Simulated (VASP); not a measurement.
Method: PBE GGA, VASP's PBE PAW potentials (set 64) (plane waves; VASP).

VASP input:

### KPOINTS
```
Automatic mesh
0
Gamma
 7 7 7
0 0 0
```

### POSCAR
```
HfO2
3.5867420
  0.0000000000   0.7071067752   0.7071067752
  0.7071067752   0.0000000000   0.7071067752
  0.7071067752   0.7071067752   0.0000000000
Hf O
1 2
Direct
  0.0000000000   0.0000000000   0.0000000000
  0.2500000000   0.2500000000   0.2500000000
  0.7500000000   0.7500000000   0.7500000000
```

### INCAR
```
SYSTEM = HfO2
PREC = Accurate
ENCUT = 520
EDIFF = 1E-6
NELM = 100
ALGO = Normal
LREAL = .FALSE.
LASPH = .TRUE.
ISMEAR = 0
SIGMA = 0.05
GGA = PE
LMAXMIX = 6
LWAVE = .FALSE.
LCHARG = .TRUE.
```

POTCAR, in this order: Hf_pv O (PBE.64 set). Program: vasp_std.

Output

**OUTCAR**
```
 ion  position               nearest neighbor table
   1  0.000  0.000  0.000-   3 2.20   3 2.20   3 2.20   2 2.20   2 2.20   2 2.20   3 2.20   2 2.20
  LATTYP: Found a face centered cubic cell.
 ALAT       =     5.0724191382
 Subroutine PRICEL returns:
 Original cell was already a primitive cell.
 Subroutine GETGRP returns: Found 48 space group operations
The static configuration has the point symmetry O_h .
The dynamic configuration has the point symmetry O_h .
 Subroutine INISYM returns: Found 48 space group operations
 Subroutine IBZKPT returns following result:
 Found     20 irreducible k-points:

 Following reciprocal coordinates:
            Coordinates               Weight
  0.000000  0.000000  0.000000      1.000000
  0.142857  0.000000  0.000000      8.000000
  0.285714  0.000000  0.000000      8.000000
  0.428571  0.000000  0.000000      8.000000
  0.142857  0.142857  0.000000      6.000000
  0.285714  0.142857  0.000000     24.000000
  0.428571  0.142857  0.000000     24.000000
 -0.428571  0.142857  0.000000     24.000000
 -0.285714  0.142857  0.000000     24.000000
 -0.142857  0.142857  0.000000     12.000000
  0.285714  0.285714  0.000000      6.000000
  0.428571  0.285714  0.000000     24.000000
 -0.428571  0.285714  0.000000     24.000000
 -0.285714  0.285714  0.000000     12.000000
  0.428571  0.428571  0.000000      6.000000
 -0.428571  0.428571  0.000000     12.000000
  0.428571  0.285714  0.142857     24.000000
 -0.428571  0.285714  0.142857     48.000000
 -0.428571  0.428571  0.142857     24.000000
 -0.285714  0.428571  0.142857     24.000000
   k-points           NKPTS =     20   k-points in BZ     NKDIM =     20   number of bands    NBANDS=     15
   number of dos      NEDOS =    301   number of ions     NIONS =      3
   total plane-waves  NPLWV =  21952
   dimension x,y,z NGX =    28 NGY =   28 NGZ =   28
   dimension x,y,z NGXF=    56 NGYF=   56 NGZF=   56
   ions per type =               1   2
   PREC   = accura    normal or accurate (medium, high low for compatibility)
   ISTART =      0    job   : 0-new  1-cont  2-samecut
   ICHARG =      2    charge: 1-file 2-atom 10-const
   ISPIN  =      1    spin polarized calculation?
   LNONCOLLINEAR =      F non collinear calculations
   LSORBIT =      F    spin-orbit coupling
   INIWAV =      1    electr: 0-lowe 1-rand  2-diag
   ENCUT  =  520.0 eV  38.22 Ry    6.18 a.u.   6.67  6.67  6.67*2*pi/ulx,y,z
   NELM   =    100;   NELMIN=  2; NELMDL= -5     # of ELM steps
   EDIFF  = 0.1E-05   stopping-criterion for ELM
   LREAL  =      F    real-space projection
   NLSPLINE    = F    spline interpolate recip. space projectors
   LMAXMIX     =    6 max onsite mixed and CHGCAR
   VOSKOWN=      0    Vosko Wilk Nusair interpolation
   EDIFFG = 0.1E-04   stopping-criterion for IOM
   NSW    =      0    number of steps for IOM
   NBLOCK =      1;   KBLOCK =      1    inner block; outer block
   IBRION =     -1    ionic relax: 0-MD 1-quasi-New 2-CG
   NFREE  =      0    steps in history (QN), initial steepest desc. (CG)
   ISIF   =      2    stress and relaxation
   ISYM   =      2    0-nonsym 1-usesym 2-fastsym
   TEIN   =    0.0    initial temperature
   TEBEG  =    0.0;   TEEND  =   0.0 temperature during run
   SMASS  =  -3.00    Nose mass-parameter (am)
   PSTRESS=    0.0 pullay stress
   NELECT =      22.0000    total number of electrons
   EFERMI =   0.00;   METHOD = LEGACY
   ISMEAR =     0;   SIGMA  =   0.05  broadening in eV -4-tet -1-fermi 0-gaus
   IALGO  =     38    algorithm
   LDIAG  =      T    sub-space diagonalisation (order eigenvalues)
   IMIX   =      4    mixing-type and parameters
     AMIX     =   0.40;   BMIX     =  1.00
     AMIX_MAG =   1.60;   BMIX_MAG =  1.00
     AMIN     =   0.10
...
```

### OSZICAR
```
       N       E                     dE             d eps       ncg     rms          rms(c)
DAV:   1     0.101092706743E+03    0.10109E+03   -0.13070E+04   600   0.145E+03
DAV:   2    -0.322207897922E+02   -0.13331E+03   -0.13092E+03   768   0.324E+02
DAV:   3    -0.360070390797E+02   -0.37862E+01   -0.37832E+01   761   0.537E+01
DAV:   4    -0.360279625719E+02   -0.20923E-01   -0.20921E-01   740   0.438E+00
DAV:   5    -0.360281371033E+02   -0.17453E-03   -0.17453E-03   782   0.361E-01    0.481E+01
DAV:   6    -0.303821529823E+02    0.56460E+01   -0.30229E+01   677   0.388E+01    0.431E+01
DAV:   7    -0.302842582094E+02    0.97895E-01   -0.74768E-01   733   0.807E+00    0.290E+01
DAV:   8    -0.302593267555E+02    0.24931E-01   -0.23161E-01   761   0.506E+00    0.590E+00
DAV:   9    -0.302481829706E+02    0.11144E-01   -0.43346E-02   719   0.189E+00    0.167E+00
DAV:  10    -0.302482634908E+02   -0.80520E-04   -0.45021E-03   779   0.531E-01    0.308E-01
DAV:  11    -0.302482342743E+02    0.29216E-04   -0.28799E-04   712   0.144E-01    0.217E-01
DAV:  12    -0.302482455006E+02   -0.11226E-04   -0.52251E-05   783   0.548E-02    0.541E-02
DAV:  13    -0.302482463528E+02   -0.85221E-06   -0.23382E-06   690   0.121E-02
   1 F= -.30248246E+02 E0= -.30248246E+02  d E =-.254717E-11
```

**OUTCAR**
```
------------------------ aborting loop because EDIFF is reached ----------------------------------------
  FORCE on cell =-STRESS in cart. coord.  units (eV):
  Direction    XX          YY          ZZ          XY          YZ          ZX
  --------------------------------------------------------------------------------------
  Total        0.0005322      0.0005322      0.0005322     -0.0000000      0.0000000      0.0000000
  in kB        0.0261318      0.0261318      0.0261318     -0.0000000      0.0000000      0.0000000
  external PRESSURE =       0.0261318 kB  Pullay stress =       0.0000000 kB
  volume of cell :       32.63
      direct lattice vectors                 reciprocal lattice vectors
     0.000000000  2.536209569  2.536209569    -0.197144592  0.197144592  0.197144592
     2.536209569  0.000000000  2.536209569     0.197144592 -0.197144592  0.197144592
     2.536209569  2.536209569  0.000000000     0.197144592  0.197144592 -0.197144592
 POSITION                                       TOTAL-FORCE (eV/Angst)
 -----------------------------------------------------------------------------------
      0.00000      0.00000      0.00000         0.000000      0.000000     -0.000000
      1.26810      1.26810      1.26810        -0.000000     -0.000000      0.000000
      3.80431      3.80431      3.80431         0.000000      0.000000      0.000000
 -----------------------------------------------------------------------------------
    total drift:                                0.000000      0.000000      0.000000
  FREE ENERGIE OF THE ION-ELECTRON SYSTEM (eV)
  ---------------------------------------------------
  free  energy   TOTEN  =       -30.2482463528 eV

  energy  without entropy=      -30.2482463528  energy(sigma->0) =      -30.24824635
```
(Selected blocks of OUTCAR.)

OUTCAR:
```
 val. band max:        4.1770478139   @ k =  -0.4286   0.4286   0.0000

 cond. band min:       8.1440605736   @ k =   0.0000   0.0000   0.0000


 Fermi energy:         4.3993939227

 k-point     1 :       0.0000    0.0000    0.0000
  band No.  band energies     occupation
      1     -25.4275      2.00000
      2     -25.4275      2.00000
      3     -25.4275      2.00000
      4     -14.4564      2.00000
      5     -11.4303      2.00000
      6      -1.0666      2.00000
      7      -1.0666      2.00000
      8      -1.0666      2.00000
      9       3.6610      2.00000
     10       3.6610      2.00000
     11       3.6610      2.00000
     12       8.1441      0.00000
     13       8.1441      0.00000
     14      10.0922      0.00000
     15      14.6708      0.00000

 k-point     2 :       0.1429    0.0000    0.0000
  band No.  band energies     occupation
      1     -25.5133      2.00000
      2     -25.4368      2.00000
      3     -25.4368      2.00000
      4     -14.1898      2.00000
      5     -11.6448      2.00000
      6      -0.8731      2.00000
      7      -0.8731      2.00000
      8      -0.5357      2.00000
      9       3.0844      2.00000
     10       3.3059      2.00000
     11       3.3059      2.00000
     12       8.5013      0.00000
     13       8.5013      0.00000
     14      10.8504      0.00000
     15      13.8245      0.00000

 k-point     3 :       0.2857    0.0000    0.0000
  band No.  band energies     occupation
      1     -25.6971      2.00000
      2     -25.4578      2.00000
      3     -25.4578      2.00000
      4     -13.6117      2.00000
      5     -12.0237      2.00000
      6      -0.4271      2.00000
      7      -0.4271      2.00000
      8       0.6036      2.00000
      9       2.0472      2.00000
     10       2.7348      2.00000
     11       2.7348      2.00000
     12       8.9263      0.00000
     13       8.9263      0.00000
     14      11.2492      0.00000
     15      13.6477      0.00000
...
```

Unless said otherwise, spin-orbit coupling is left out, though it shifts the bands of the heavy elements here.

The compound is HfO2 in the fluorite structure, the high-temperature cubic form, which is unstable at 0 K; the monoclinic form is the stable one. It was relaxed first.
